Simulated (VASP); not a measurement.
Input:

```xyz
2
Lattice="0.0000 2.9958 2.9958 2.9958 0.0000 2.9958 2.9958 2.9958 0.0000" Properties=species:S:1:pos:R:3 pbc="T T T"
Mg     0.0000     0.0000     0.0000
Se     1.4979     1.4979     1.4979
```

Calculation: PBE GGA, VASP's PBE PAW potentials (set 64) (plane waves; VASP). Settings: 400 eV cut-off, 6×6×6 Γ-centred mesh, Gaussian smearing of 0.050 eV, potentials Mg Se.

### Question
What does the run give for the energy per atom (σ→0)?

### Answer

```json
{
  "energy per atom (σ→0)": "-3.759 eV/atom"
}
```

Total energies compare only between runs with the same potentials, cut-off and functional.

The structure comes from a computed database's MgSe entry (F-43m); how it stands against other phases isn't given here. It was relaxed first.
